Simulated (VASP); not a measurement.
# BaTiO3: structure and properties in VASP, part 5 of 7

Aim: relax BaTiO3 with r2SCAN, compute its properties on that cell and hold them against experiment. Left out of this account: 1 further run (core levels: core levels are not valid at this level). The start is a cell from a database of measured crystal structures.

VASP 6.6.1, plane waves and PAW; the level of theory is named at each step.

So far, gap on the k-mesh (eV): step 2 (relaxing cell and atoms (r2SCAN)) 2.37; step 3 (second relaxation) 2.37; step 4 (density, ELF and potential (r2SCAN)) 2.37; step 6 (total and projected DOS (r2SCAN)) 2.29. The relaxed cell has a = 3.987, c = 4.119 Å (conventional setting).

## (8) Independent-particle dielectric function (r2SCAN)

Level of this step: r2SCAN; plane waves and PAW (Ba_sv, Ti_sv, O) (VASP).

LOPTICS sums transitions from filled to empty bands. The mesh is finer than in the run before. NBANDS is raised for it.

INCAR reads:

```
SYSTEM = BaTiO3
PREC = Accurate
ENCUT = 520
EDIFF = 1E-06
NELM = 100
ISMEAR = 0
SIGMA = 0.05
LREAL = .FALSE.
ALGO = Normal
METAGGA = R2SCAN
LASPH = .TRUE.
NBANDS = 60
LORBIT = 11
LWAVE = .FALSE.
LCHARG = .FALSE.
KPAR = 4
LOPTICS = .TRUE.
NEDOS = 1500
CSHIFT = 0.1
```

POSCAR reads:

```
BaTiO3
1.0
    3.9873869246      0.0000000000      0.0000000000
    0.0000000000      3.9873869246      0.0000000000
    0.0000000000      0.0000000000      4.1187101708
Ba Ti O
1 1 3
Direct
    0.0000000000      0.0000000000      0.0066704939
    0.5000000000      0.5000000000      0.5251820461
    0.5000000000      0.5000000000      0.9706868149
    0.5000000000      0.0000000000      0.4872303225
    0.0000000000      0.5000000000      0.4872303225
```

KPOINTS reads:

```
Automatic mesh
0
Gamma
7 7 7
0 0 0
```

PAW data sets: Ba_sv, Ti_sv and O (PBE family, release 64).

Run with:

```bash
$ mpirun -np 4 vasp_std
```

Log:

```text
[... set-up lines as in an earlier step ...]
 entering main loop
       N       E                     dE             d eps       ncg     rms          rms(c)
DAV:   1     0.319227884701E+03    0.31923E+03   -0.17166E+04  4800   0.734E+02
DAV:   2    -0.607915563396E+02   -0.38002E+03   -0.34931E+03  5136   0.236E+02
DAV:   3    -0.958024310162E+02   -0.35011E+02   -0.33759E+02  6536   0.693E+01
DAV:   4    -0.970380888748E+02   -0.12357E+01   -0.12272E+01  5736   0.115E+01
DAV:   5    -0.970568289191E+02   -0.18740E-01   -0.18736E-01  5796   0.129E+00    0.231E+01
DAV:   6    -0.738327779806E+02    0.23224E+02   -0.10041E+01  5640   0.323E+01    0.671E+00
DAV:   7    -0.742462533806E+02   -0.41348E+00   -0.21472E+00  5512   0.607E+00    0.506E+00
DAV:   8    -0.742856629365E+02   -0.39410E-01   -0.25980E-01  6552   0.312E+00    0.176E+00
DAV:   9    -0.742676821222E+02    0.17981E-01   -0.13739E-01  5676   0.198E+00    0.600E-01
DAV:  10    -0.742696057661E+02   -0.19236E-02   -0.18065E-02  5860   0.635E-01    0.648E-01
DAV:  11    -0.742655058121E+02    0.41000E-02   -0.20576E-02  5532   0.825E-01    0.209E-01
DAV:  12    -0.742648534174E+02    0.65239E-03   -0.11236E-03  5416   0.183E-01    0.584E-02
DAV:  13    -0.742648325372E+02    0.20880E-04   -0.23560E-04  6172   0.712E-02    0.165E-02
DAV:  14    -0.742648440955E+02   -0.11558E-04   -0.26982E-05  5660   0.191E-02    0.769E-03
DAV:  15    -0.742648431619E+02    0.93355E-06   -0.11612E-06  5156   0.501E-03
   1 F= -.74264843E+02 E0= -.74264843E+02  d E =-.134629E-11
 optical routines
 imaginary and real dielectric function
 direction            1
 direction            2
 direction            3
```

Wall time 84 s (4 MPI ranks of Intel Xeon Platinum 8488C (Sapphire Rapids), shared host); peak memory 1.4 GiB; 5.5 min of CPU time.

From OUTCAR (step 8):

```text
   k-points           NKPTS =     40   k-points in BZ     NKDIM =     40   number of bands    NBANDS=     60

   NELECT =      40.0000    total number of electrons

 E-fermi :   3.6362

 k-point     1 :       0.0000    0.0000    0.0000
  band No.  band energies     occupation
    ...
     16       1.9699      2.00000
     17       2.2343      2.00000
     18       2.8276      2.00000
     19       3.0313      2.00000
     20       3.0313      2.00000
     21       5.6966      0.00000
     22       6.1317      0.00000
     23       6.1317      0.00000
     24       7.8032      0.00000
     25       7.9711      0.00000
    ...

  Total        0.0129096      0.0129096      0.0062260      0.0000000     -0.0000000      0.0000000
  in kB        0.3158532      0.3158532      0.1523281      0.0000000     -0.0000000      0.0000000
  external PRESSURE =       0.2613448 kB  Pullay stress =       0.0000000 kB

 POSITION                                       TOTAL-FORCE (eV/Angst)
 -----------------------------------------------------------------------------------
      0.00000      0.00000      0.02747        -0.000000     -0.000000      0.007615
      1.99369      1.99369      2.16307         0.000000     -0.000000     -0.009292
      1.99369      1.99369      3.99798         0.000000      0.000000     -0.003114
      1.99369      0.00000      2.00676         0.000000     -0.000000      0.002396
      0.00000      1.99369      2.00676         0.000000     -0.000000      0.002396
 -----------------------------------------------------------------------------------
    total drift:                                0.000000      0.000000      0.013731

  FREE ENERGIE OF THE ION-ELECTRON SYSTEM (eV)
  ---------------------------------------------------
  free  energy   TOTEN  =       -74.2648431619 eV

  energy  without entropy=      -74.2648431619  energy(sigma->0) =      -74.26484316

 plasma frequency squared (from intraband transitions) (eV^2)
  --------------------------------------------------------------------------------------
       0.000       0.000       0.000
       0.000       0.000       0.000
       0.000       0.000       0.000

[... 7 parts as in an earlier step ...]

[... 9 further parts left out ...]
```

These are independent-particle spectra without excitons or local fields, and fine structure depends on the mesh and on CSHIFT.

Numbers from this step:

```yaml
scf_cycles: 15
bands: 60
irreducible_k_points: 40
fermi_energy: 3.636 eV
pressure: 0.02613 GPa
gap_on_the_k_mesh: 2.287 eV
least_direct_gap_on_the_k_mesh: 2.665 eV
```

The imaginary dielectric function has structure finer than the step of the table below, so its rows give means over 1 eV, whole bins alone (the curve runs from 0 to 25.0 eV). Peaks (eV: height): xx 4.6: 8.13, 7.7: 4.33, 9.4: 4.74, 19.4: 4.65; zz 4.6: 9.24, 6.7: 4.77, 7.7: 5.39, 9.9: 5.18, 19.2: 4.87.

Table of imaginary dielectric function by photon energy; means over each step:

```csv
photon energy (eV),xx,zz
1,0.0360,0.0238
2,0.141,0.0655
3,1.64,0.359
4,5.72,3.40
5,5.43,6.28
6,2.88,4.03
7,3.32,3.99
8,3.76,4.43
9,3.99,4.16
10,3.67,4.23
11,3.67,3.30
12,2.30,2.23
13,1.24,1.31
14,0.737,0.727
15,0.567,0.604
16,1.53,1.29
17,1.88,1.46
18,2.84,2.84
19,3.90,4.18
20,4.03,4.00
21,2.03,2.11
22,1.35,1.21
23,1.01,0.995
24,0.794,0.843
```

The real dielectric function by photon energy:

```csv
photon energy (eV),xx,zz
0.0,5.69,5.37
0.5,5.73,5.40
1.0,5.85,5.48
1.5,6.09,5.64
2.0,6.51,5.89
2.5,7.41,6.29
3.0,8.07,7.02
3.5,8.58,8.14
4.0,8.11,9.64
4.5,4.90,8.94
5.0,0.262,3.00
5.5,2.64,3.56
6.0,2.66,3.23
6.5,3.43,3.63
7.0,3.03,3.26
7.5,3.39,3.68
8.0,2.26,2.05
8.5,2.38,2.07
9.0,2.51,2.86
9.5,1.16,1.49
10.0,1.29,0.0718
10.5,1.36,0.499
11.0,0.340,-0.258
11.5,-0.351,-0.445
12.0,-0.156,-0.578
12.5,-0.296,-0.296
13.0,0.294,0.159
13.5,0.344,0.224
14.0,0.831,0.674
14.5,1.07,1.00
15.0,1.81,1.74
15.5,2.38,2.05
16.0,2.13,2.03
16.5,2.05,2.02
17.0,2.50,2.36
17.5,2.61,3.00
18.0,1.90,2.23
18.5,2.36,2.49
19.0,1.43,1.96
19.5,0.547,0.404
20.0,-0.746,-0.992
20.5,-1.71,-1.54
21.0,-0.865,-0.934
21.5,-1.14,-1.29
22.0,-0.840,-1.01
22.5,-0.692,-0.582
23.0,-0.642,-0.499
23.5,-0.443,-0.372
24.0,-0.365,-0.388
24.5,-0.263,-0.348
```

The mean of ε2 over directions passes 5 % of its top at 2.63 eV, against a least direct gap of 2.67 eV on this mesh; what lies under the gap is the tail of the broadening by CSHIFT. The indirect gap (2.18 eV in the band run) doesn't show, since phonons are left out.

## (9) Optical spectrum (r2SCAN)

LOPTICS sums transitions from filled to empty bands.

INCAR is that of step 8.

POSCAR is that of step 8.

KPOINTS is that of step 8.

Run with:

```bash
$ mpirun -np 4 vasp_std
```

Log:

```text
[... set-up lines as in an earlier step ...]
 entering main loop
       N       E                     dE             d eps       ncg     rms          rms(c)
[... 15 cycles as in an earlier step ...]
   1 F= -.74264843E+02 E0= -.74264843E+02  d E =-.134629E-11
 optical routines
 imaginary and real dielectric function
 direction            1
 direction            2
 direction            3
```

Elapsed: 2 min, on 4 MPI ranks; peak memory 1.4 GiB; 7.8 min of CPU time.

OUTCAR, selected parts (step 9):

```text
   NELECT =      40.0000    total number of electrons

 E-fermi :   3.6362

[... 21 parts as in an earlier step ...]

[... 2 further parts left out ...]
```

The imaginary dielectric function has structure finer than the step of the table below, so its rows give means over 1 eV, whole bins alone (the curve runs from 0 to 25.0 eV). Peaks (eV: height): xx 4.6: 8.13, 7.7: 4.33, 9.4: 4.74, 19.4: 4.65; zz 4.6: 9.24, 6.7: 4.77, 7.7: 5.39, 9.9: 5.18, 19.2: 4.87.

Imaginary dielectric function against photon energy; means over each step:

(Unchanged from step 8.)

The real dielectric function by photon energy:

```csv
photon energy (eV),xx,zz
0,5.69,5.37
1,5.85,5.48
2,6.51,5.89
3,8.07,7.02
4,8.11,9.64
5,0.262,3.00
6,2.66,3.23
7,3.03,3.26
8,2.26,2.05
9,2.51,2.86
10,1.29,0.0718
11,0.340,-0.258
12,-0.156,-0.578
13,0.294,0.159
14,0.831,0.674
15,1.81,1.74
16,2.13,2.03
17,2.50,2.36
18,1.90,2.23
19,1.43,1.96
20,-0.746,-0.992
21,-0.865,-0.934
22,-0.840,-1.01
23,-0.642,-0.499
24,-0.365,-0.388
```

The mean of ε2 over directions passes 5 % of its top at 2.63 eV, against a least direct gap of 2.67 eV on this mesh; what lies under the gap is the tail of the broadening by CSHIFT. The indirect gap (2.18 eV in the band run) doesn't show, since phonons are left out.

## (10) Bands along the symmetry lines (r2SCAN + SOC)

This step: r2SCAN, spin-orbit coupling; plane waves and PAW (Ba_sv, Ti_sv, O) (VASP 6.6.1).

Levels along the symmetry lines show where the bands peak and cross; KPOINTS_OPT computes them in the converged potential. Spin-orbit coupling needs spinors and the noncollinear program, where each band holds one electron.

Changes to INCAR since step 9:

```diff
@@ -11,3 +11,8 @@
 LASPH = .TRUE.
-NBANDS = 60
+LNONCOLLINEAR = .TRUE.
+MAGMOM = 0 0 0 0 0 0 0 0 0 0 0 0 0 0 0
+NBANDS = 52
+GGA_COMPAT = .FALSE.
+LSORBIT = .TRUE.
+LMAXMIX = 4
 LORBIT = 11
@@ -16,4 +21 @@
 KPAR = 4
-LOPTICS = .TRUE.
-NEDOS = 1500
-CSHIFT = 0.1
```

POSCAR is that of step 9.

KPOINTS reads:

```
Automatic mesh
0
Gamma
4 4 4
0 0 0
```

KPOINTS_OPT reads:

```
Line mode
16
Line-mode
Reciprocal
  0.00000000   0.00000000   0.00000000 GAMMA
  0.00000000   0.50000000   0.00000000 X

  0.00000000   0.50000000   0.00000000 X
  0.50000000   0.50000000   0.00000000 M

  0.50000000   0.50000000   0.00000000 M
  0.00000000   0.00000000   0.00000000 GAMMA

  0.00000000   0.00000000   0.00000000 GAMMA
  0.00000000   0.00000000   0.50000000 Z

  0.00000000   0.00000000   0.50000000 Z
  0.00000000   0.50000000   0.50000000 R

  0.00000000   0.50000000   0.50000000 R
  0.50000000   0.50000000   0.50000000 A

  0.50000000   0.50000000   0.50000000 A
  0.00000000   0.00000000   0.50000000 Z

  0.00000000   0.50000000   0.00000000 X
  0.00000000   0.50000000   0.50000000 R

  0.50000000   0.50000000   0.00000000 M
  0.50000000   0.50000000   0.50000000 A
```

Run with:

```bash
$ mpirun -np 4 vasp_ncl
```

Log:

```text
[... set-up lines as in an earlier step ...]
 entering main loop
       N       E                     dE             d eps       ncg     rms          rms(c)
DAV:   1     0.466712066451E+03    0.46671E+03   -0.20306E+04  2496   0.170E+03
DAV:   2    -0.193895794012E+02   -0.48610E+03   -0.45882E+03  2740   0.491E+02
DAV:   3    -0.918162631868E+02   -0.72427E+02   -0.70798E+02  3384   0.184E+02
DAV:   4    -0.969912198900E+02   -0.51750E+01   -0.51592E+01  3840   0.449E+01
DAV:   5    -0.972450964504E+02   -0.25388E+00   -0.25370E+00  3576   0.826E+00    0.238E+01
DAV:   6    -0.736021559966E+02    0.23643E+02   -0.39248E+01  3612   0.745E+01    0.682E+00
DAV:   7    -0.743928885074E+02   -0.79073E+00   -0.61709E+00  3184   0.157E+01    0.521E+00
DAV:   8    -0.744099346196E+02   -0.17046E-01   -0.42767E-01  3552   0.517E+00    0.221E+00
DAV:   9    -0.744453564734E+02   -0.35422E-01   -0.13643E-01  3164   0.274E+00    0.626E-01
DAV:  10    -0.744508723975E+02   -0.55159E-02   -0.71809E-02  3360   0.165E+00    0.713E-01
DAV:  11    -0.744458604654E+02    0.50119E-02   -0.10130E-02  3300   0.128E+00    0.166E-01
DAV:  12    -0.744458514668E+02    0.89986E-05   -0.11272E-03  3484   0.310E-01    0.426E-02
DAV:  13    -0.744458418536E+02    0.96132E-05   -0.22030E-04  3440   0.114E-01    0.455E-02
DAV:  14    -0.744458188761E+02    0.22977E-04   -0.44910E-05  3196   0.877E-02    0.115E-02
DAV:  15    -0.744458227225E+02   -0.38464E-05   -0.29065E-05  3832   0.712E-02    0.220E-02
DAV:  16    -0.744458182262E+02    0.44963E-05   -0.75464E-06  3336   0.315E-02    0.738E-03
DAV:  17    -0.744458177105E+02    0.51564E-06   -0.18347E-06  2580   0.133E-02
   1 F= -.74445818E+02 E0= -.74445818E+02  d E =-.235877E-19  mag=    -0.0000     0.0000     0.0000
 Start KPOINTS_OPT (optional k-point list driver)
k-point batch [1-24\144]
       N       E                     dE             ncg
DAV:   1     0.196301625906E+04   -0.10993E+05     2496
DAV:   2    -0.877876210607E+04   -0.10742E+05     2704
DAV:   3    -0.103468939539E+05   -0.15681E+04     3492
DAV:   4    -0.104760316607E+05   -0.12914E+03     3636
DAV:   5    -0.104829813634E+05   -0.69497E+01     3568
DAV:   6    -0.104831326781E+05   -0.15131E+00     3452
DAV:   7    -0.104831381306E+05   -0.54525E-02     3496
DAV:   8    -0.104831381996E+05   -0.68998E-04     3476
DAV:   9    -0.104831382017E+05   -0.20881E-05     2280
DAV:  10    -0.104831382019E+05   -0.16555E-06     1820
[...]
k-point batch [121-144\144]
       N       E                     dE             ncg
DAV:   1     0.200924419395E+04   -0.30177E+05     2496
DAV:   2    -0.887261877976E+04   -0.10882E+05     2692
DAV:   3    -0.105285863723E+05   -0.16560E+04     3736
DAV:   4    -0.106570162702E+05   -0.12843E+03     3468
DAV:   5    -0.106635229116E+05   -0.65066E+01     3584
DAV:   6    -0.106636326271E+05   -0.10972E+00     3288
DAV:   7    -0.106636362255E+05   -0.35984E-02     3564
DAV:   8    -0.106636362858E+05   -0.60349E-04     3352
DAV:   9    -0.106636362873E+05   -0.15078E-05     2200
DAV:  10    -0.106636362875E+05   -0.13684E-06     1848
```

It took 17 min on 4 MPI ranks; peak memory 1.9 GiB.

OUTCAR, selected parts (step 10):

```text
   k-points           NKPTS =     24   k-points in BZ     NKDIM =     24   number of bands    NBANDS=     52

   NELECT =      40.0000    total number of electrons

 E-fermi :   3.8254

 k-point     1 :       0.0000    0.0000    0.0000
  band No.  band energies     occupation
    ...
     36       2.8157      1.00000
     37       3.0142      1.00000
     38       3.0142      1.00000
     39       3.0703      1.00000
     40       3.0703      1.00000
     41       5.6934      0.00000
     42       5.6934      0.00000
     43       6.1177      0.00000
     44       6.1177      0.00000
     45       6.1429      0.00000
    ...

  Total        0.0190414      0.0190414      0.0445372      0.0000000      0.0000000      0.0000000
  in kB        0.4658776      0.4658776      1.0896720      0.0000000      0.0000000      0.0000000
  external PRESSURE =       0.6738091 kB  Pullay stress =       0.0000000 kB

 POSITION                                       TOTAL-FORCE (eV/Angst)
 -----------------------------------------------------------------------------------
      0.00000      0.00000      0.02747        -0.000000      0.000000      0.011009
      1.99369      1.99369      2.16307         0.000000     -0.000000      0.044310
      1.99369      1.99369      3.99798         0.000000      0.000000     -0.016714
      1.99369      0.00000      2.00676         0.000000      0.000000     -0.019302
      0.00000      1.99369      2.00676         0.000000      0.000000     -0.019302
 -----------------------------------------------------------------------------------
    total drift:                                0.000000      0.000000      0.013081

  FREE ENERGIE OF THE ION-ELECTRON SYSTEM (eV)
  ---------------------------------------------------
  free  energy   TOTEN  =       -74.4458177105 eV

  energy  without entropy=      -74.4458177105  energy(sigma->0) =      -74.44581771

 Spin-Orbit-Coupling matrix elements
 Ion:    1  E_soc:     -0.3618344
 Ion:    2  E_soc:     -0.0097173
 Ion:    3  E_soc:     -0.0002467
 Ion:    4  E_soc:     -0.0002405
 Ion:    5  E_soc:     -0.0002405

 magnetization (x)
# of ion       s       p       d       tot
------------------------------------------
    1        0.000   0.000  -0.000   0.000
    2        0.000  -0.000   0.000  -0.000
    3        0.000   0.000   0.000   0.000
    4        0.000   0.000   0.000   0.000
    5        0.000   0.000   0.000   0.000
--------------------------------------------------
tot          0.000   0.000  -0.000   0.000

 magnetization (y)
# of ion       s       p       d       tot
------------------------------------------
    1        0.000   0.000  -0.000   0.000
    2        0.000   0.000   0.000   0.000
    3        0.000   0.000   0.000   0.000
    4        0.000   0.000   0.000   0.000
    5        0.000   0.000   0.000   0.000
--------------------------------------------------
tot          0.000   0.000  -0.000   0.000

 magnetization (z)
# of ion       s       p       d       tot
------------------------------------------
    1        0.000   0.000   0.000   0.000
    2        0.000   0.000   0.000   0.000
    3        0.000  -0.000   0.000  -0.000
    4        0.000  -0.000   0.000   0.000
    5       -0.000   0.000   0.000  -0.000
--------------------------------------------------
tot          0.000  -0.000   0.000  -0.000

[... 6 parts as in an earlier step ...]

[... 10 further parts left out ...]
```

This step gave:

```yaml
scf_cycles: 17
bands: 52
irreducible_k_points: 24
free_energy_toten: -74.4458 eV
fermi_energy: 3.825 eV
pressure: 0.06738 GPa
least_gap_on_mesh_and_path: 2.174 eV
least_direct_gap_on_mesh_and_path: 2.623 eV
valence_top_at_k: 0.5, 0.5, 0.5
```

On-site spin-orbit energy by atom:

```csv
atom,on-site spin-orbit energy (eV)
Ba1,-0.362
Ti2,-0.010
O3,0.000
O4,0.000
O5,0.000
```

The electronic bands at the labelled points (eV, zero at the valence-band top; v1 is the highest filled band, c1 the lowest empty one):

```csv
point,v4,v3,v2,v1,c1,c2,c3,c4
Γ,-0.51,-0.51,-0.45,-0.45,2.17,2.17,2.60,2.60
0.47 of the way,-0.95,-0.93,-0.82,-0.78,2.63,2.64,3.01,3.02
X,-1.36,-1.36,-1.18,-1.18,2.71,2.71,3.84,3.84
0.53 of the way,-1.23,-1.21,-0.47,-0.46,3.22,3.24,3.92,3.93
M,-1.04,-1.04,-0.07,-0.07,3.93,3.93,3.95,3.95
0.53 of the way,-1.00,-0.99,-0.58,-0.58,2.92,2.95,3.19,3.19
Γ,-0.51,-0.51,-0.45,-0.45,2.17,2.17,2.60,2.60
0.47 of the way,-0.64,-0.64,-0.58,-0.58,2.23,2.23,3.17,3.17
Z,-0.78,-0.78,-0.75,-0.75,2.31,2.31,3.82,3.82
0.53 of the way,-1.19,-1.16,-0.72,-0.71,3.23,3.23,3.84,3.84
R,-0.99,-0.99,-0.39,-0.39,3.84,3.84,3.88,3.88
0.47 of the way,-0.61,-0.61,-0.36,-0.35,4.02,4.03,4.13,4.13
A,-0.31,-0.31,0.00,0.00,4.43,4.43,4.44,4.44
0.53 of the way,-0.92,-0.91,-0.80,-0.80,3.52,3.52,3.91,3.91
Z,-0.78,-0.78,-0.75,-0.75,2.31,2.31,3.82,3.82
jump to X,-1.36,-1.36,-1.18,-1.18,2.71,2.71,3.84,3.84
0.47 of the way,-1.38,-1.38,-0.83,-0.83,3.23,3.23,3.85,3.85
R,-0.99,-0.99,-0.39,-0.39,3.84,3.84,3.88,3.88
jump to M,-1.04,-1.04,-0.07,-0.07,3.93,3.93,3.95,3.95
0.47 of the way,-0.81,-0.81,-0.04,-0.04,4.14,4.14,4.15,4.15
A,-0.31,-0.31,0.00,0.00,4.43,4.43,4.44,4.44
```

Of the projections kept (Ba, Ti, O), the largest for each band there; the rest of the weight can lie on other orbitals:

```csv
point,v4,v3,v2,v1,c1,c2,c3,c4
Γ,O 0.90,O 0.90,O 0.90,O 0.90,Ti 0.97,Ti 0.97,Ti 0.86,Ti 0.86
X,O 0.83,O 0.83,O 0.87,O 0.87,Ti 0.91,Ti 0.91,Ti 0.82,Ti 0.82
M,O 0.88,O 0.88,O 0.98,O 0.98,Ti 0.83,Ti 0.83,Ti 0.83,Ti 0.83
Γ,O 0.90,O 0.90,O 0.90,O 0.90,Ti 0.97,Ti 0.97,Ti 0.86,Ti 0.86
Z,O 0.94,O 0.94,O 0.94,O 0.94,Ti 1.00,Ti 1.00,Ti 0.83,Ti 0.83
R,O 0.88,O 0.88,O 0.97,O 0.97,Ti 0.84,Ti 0.84,Ti 0.83,Ti 0.83
```

The gap moves by -0.00 eV against r2SCAN, which ran on another mesh.

The path shows an indirect gap of 2.17 eV (valence top at A, conduction bottom at Γ). The least direct gap is 2.62 eV.

[end of part 5 of 7]

[Lines on the potential files, build, host, timing and source positions are cut from VASP's logs without a mark.]

[Logs are printed without paths, hosts, clocks, repeated set-up lines and the standing remarks that a program may print on its own settings, such as how far it seeks lower states.]

[Hosts, paths, dates, database ids (printed as entryN), source tags and the programs' standing remarks are cut or masked in the printed files.]

[A measured line is paired with the nearest computed mode of its activity, which favours agreement.]

[In band tables of VASP the shares of atoms and orbitals are scaled to a sum of 1 inside the atoms' spheres.]
